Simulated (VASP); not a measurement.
Level of theory: r2SCAN meta-GGA, VASP's PBE PAW potentials (set 64) (plane waves; VASP).

VASP input:

### INCAR
```
# general
SYSTEM =ScAl
PREC   =Accurate
ENCUT  =400
LREAL  =.FALSE.
LASPH  =.TRUE.

# electronic loop
EDIFF  =1E-6
NELM   =100
ALGO   =Normal
LMAXMIX=4
LMIXTAU=.TRUE.

# smearing
ISMEAR =1
SIGMA  =0.1

# functional
METAGGA=R2SCAN

# ions
IBRION =2
NSW    =60
ISIF   =3
EDIFFG =-0.01

# output
LWAVE  =.FALSE.
LCHARG =.FALSE.
```

**POSCAR**
```
ScAl
1
    0.0000000000     3.3601790000     3.3601790000
    3.3601790000     0.0000000000     3.3601790000
    3.3601790000     3.3601790000     0.0000000000
Sc Al
1 1
Direct
  0.0000000000   0.0000000000   0.0000000000
  0.2500000000   0.2500000000   0.2500000000
```

File KPOINTS:
```
Automatic mesh
0
Gamma
9 9 9
0 0 0
```

POTCAR, in this order: Sc_sv Al (PBE.64 set). Program: vasp_std.

The run wrote:

OSZICAR:
```
       N       E                     dE             d eps       ncg     rms          rms(c)
DAV:   1     0.606035001676E+02    0.60604E+02   -0.55576E+03   834   0.924E+02
DAV:   2    -0.171456845767E+02   -0.77749E+02   -0.76217E+02   784   0.320E+02
DAV:   3    -0.197517391524E+02   -0.26061E+01   -0.25154E+01  1297   0.576E+01
DAV:   4    -0.198383286546E+02   -0.86590E-01   -0.84355E-01  1209   0.738E+00
DAV:   5    -0.198416441262E+02   -0.33155E-02   -0.32772E-02  1144   0.123E+00    0.663E+00
DAV:   6    -0.158611028804E+02    0.39805E+01   -0.77028E+00  1337   0.386E+01    0.233E+00
DAV:   7    -0.157347614010E+02    0.12634E+00   -0.66217E-01  1044   0.783E+00    0.126E+00
DAV:   8    -0.157402243796E+02   -0.54630E-02   -0.88740E-01  1019   0.698E+00    0.759E-01
DAV:   9    -0.155586064452E+02    0.18162E+00   -0.19880E-01   994   0.581E+00    0.332E-01
DAV:  10    -0.156767419742E+02   -0.11814E+00   -0.15539E-01   894   0.376E+00    0.181E-01
DAV:  11    -0.156925643405E+02   -0.15822E-01   -0.20446E-02  1322   0.124E+00    0.164E-01
DAV:  12    -0.156936397358E+02   -0.10754E-02   -0.22642E-02  1188   0.154E+00    0.106E-01
DAV:  13    -0.157005241891E+02   -0.68845E-02   -0.46812E-03  1054   0.612E-01    0.447E-02
DAV:  14    -0.157037727144E+02   -0.32485E-02   -0.22501E-03   915   0.352E-01    0.260E-02
DAV:  15    -0.157039836056E+02   -0.21089E-03   -0.28389E-04  1412   0.160E-01    0.206E-02
DAV:  16    -0.157039699175E+02    0.13688E-04   -0.33993E-04  1506   0.174E-01    0.389E-02
DAV:  17    -0.157041144675E+02   -0.14455E-03   -0.59746E-04   788   0.226E-01    0.408E-02
DAV:  18    -0.157041967425E+02   -0.82275E-04   -0.99747E-05   896   0.841E-02    0.430E-02
DAV:  19    -0.157041380980E+02    0.58645E-04   -0.13274E-04  1464   0.119E-01    0.195E-02
DAV:  20    -0.157041265011E+02    0.11597E-04   -0.15109E-05  1510   0.306E-02    0.115E-02
DAV:  21    -0.157041211371E+02    0.53640E-05   -0.26782E-05  1528   0.500E-02    0.199E-03
DAV:  22    -0.157041202925E+02    0.84454E-06   -0.44205E-07   466   0.612E-03
   1 F= -.15704120E+02 E0= -.15704473E+02  d E =-.157041E+02
       N       E                     dE             d eps       ncg     rms          rms(c)
DAV:   1    -0.171165364632E+02   -0.14124E+01   -0.32895E+01  1107   0.928E+01    0.713E+00
DAV:   2    -0.158185383250E+02    0.12980E+01   -0.40190E+00  1265   0.294E+01    0.180E+00
DAV:   3    -0.157978067966E+02    0.20732E-01   -0.97314E-02  1502   0.411E+00    0.822E-01
DAV:   4    -0.157710522227E+02    0.26755E-01   -0.12636E-01  1241   0.249E+00    0.375E-01
DAV:   5    -0.157816199224E+02   -0.10568E-01   -0.66915E-02  1339   0.233E+00    0.179E-01
DAV:   6    -0.157845411956E+02   -0.29213E-02   -0.54390E-03   984   0.703E-01    0.726E-02
DAV:   7    -0.157847227574E+02   -0.18156E-03   -0.27572E-03  1438   0.511E-01    0.322E-02
DAV:   8    -0.157847736075E+02   -0.50850E-04   -0.57798E-05  1234   0.857E-02    0.218E-02
DAV:   9    -0.157847739836E+02   -0.37610E-06   -0.39685E-05  1507   0.597E-02    0.125E-02
DAV:  10    -0.157847916553E+02   -0.17672E-04   -0.85046E-05  1459   0.105E-01    0.340E-03
DAV:  11    -0.157847933669E+02   -0.17115E-05   -0.17035E-06   771   0.164E-02    0.261E-03
DAV:  12    -0.157847917201E+02    0.16467E-05   -0.39307E-07   466   0.994E-03    0.193E-03
DAV:  13    -0.157847930864E+02   -0.13663E-05   -0.41898E-07   433   0.117E-02    0.556E-04
DAV:  14    -0.157847931768E+02   -0.90354E-07   -0.25099E-07   409   0.545E-03
   2 F= -.15784793E+02 E0= -.15785098E+02  d E =-.806729E-01
       N       E                     dE             d eps       ncg     rms          rms(c)
DAV:   1    -0.158541764501E+02   -0.69383E-01   -0.15615E+00  1137   0.203E+01    0.170E+00
DAV:   2    -0.157901424393E+02    0.64034E-01   -0.33116E-01  1276   0.794E+00    0.362E-01
DAV:   3    -0.157884843635E+02    0.16581E-02   -0.78208E-03  1308   0.772E-01    0.208E-01
DAV:   4    -0.157868085371E+02    0.16758E-02   -0.50839E-03   848   0.562E-01    0.482E-02
DAV:   5    -0.157872199867E+02   -0.41145E-03   -0.35549E-03   779   0.543E-01    0.270E-02
DAV:   6    -0.157877363890E+02   -0.51640E-03   -0.27217E-04   990   0.139E-01    0.164E-02
DAV:   7    -0.157878657670E+02   -0.12938E-03   -0.15147E-04   809   0.117E-01    0.646E-03
DAV:   8    -0.157878544823E+02    0.11285E-04   -0.29862E-05   992   0.553E-02    0.411E-03
DAV:   9    -0.157878662260E+02   -0.11744E-04   -0.11461E-05   863   0.309E-02    0.100E-03
DAV:  10    -0.157878660672E+02    0.15884E-06   -0.15224E-06   604   0.160E-02
   3 F= -.15787866E+02 E0= -.15788142E+02  d E =-.837458E-01
```

File OUTCAR:
```
------------------------ aborting loop because EDIFF is reached ----------------------------------------
  FORCE on cell =-STRESS in cart. coord.  units (eV):
  Direction    XX          YY          ZZ          XY          YZ          ZX
  --------------------------------------------------------------------------------------
  Total       -0.0168934     -0.0168934     -0.0168934     -0.0000000     -0.0000000      0.0000000
  in kB       -0.4020912     -0.4020912     -0.4020912     -0.0000000     -0.0000000      0.0000000
  external PRESSURE =      -0.4020912 kB  Pullay stress =       0.0000000 kB
  volume of cell :       67.31
      direct lattice vectors                 reciprocal lattice vectors
    -0.000000000  3.228672358  3.228672358    -0.154862415  0.154862415  0.154862415
     3.228672358 -0.000000000  3.228672358     0.154862415 -0.154862415  0.154862415
     3.228672358  3.228672358 -0.000000000     0.154862415  0.154862415 -0.154862415
 POSITION                                       TOTAL-FORCE (eV/Angst)
 -----------------------------------------------------------------------------------
      0.00000      0.00000      0.00000         0.000000     -0.000000     -0.000000
      1.61434      1.61434      1.61434        -0.000000      0.000000      0.000000
 -----------------------------------------------------------------------------------
    total drift:                                0.000001      0.000001      0.000001
  FREE ENERGIE OF THE ION-ELECTRON SYSTEM (eV)
  ---------------------------------------------------
  free  energy   TOTEN  =       -15.7878660672 eV

  energy  without entropy=      -15.7886931510  energy(sigma->0) =      -15.78814176

 reached required accuracy - stopping structural energy minimisation
```
(Selected blocks of OUTCAR.)

File CONTCAR:
```
ScAl
   1.00000000000000
    -0.0000000000000000    3.2286723583979575    3.2286723583979575
     3.2286723583979575   -0.0000000000000000    3.2286723583979575
     3.2286723583979575    3.2286723583979575   -0.0000000000000000
  Sc              Al
     1     1
Direct
     0.0000000000000000    0.0000000000000000    0.0000000000000000
     0.2500000000000000    0.2500000000000000    0.2500000000000000
```

Energy and stress use the plane-wave basis of the starting cell.

The structure was generated: ScAl was put into the zinc blende type (F-43m), which need not be its known phase. This run relaxes it. Symmetry was kept, so distortions that lower it aren't found. The run is not spin-polarised: a magnetic state wasn't tried and could lie lower, with another volume.
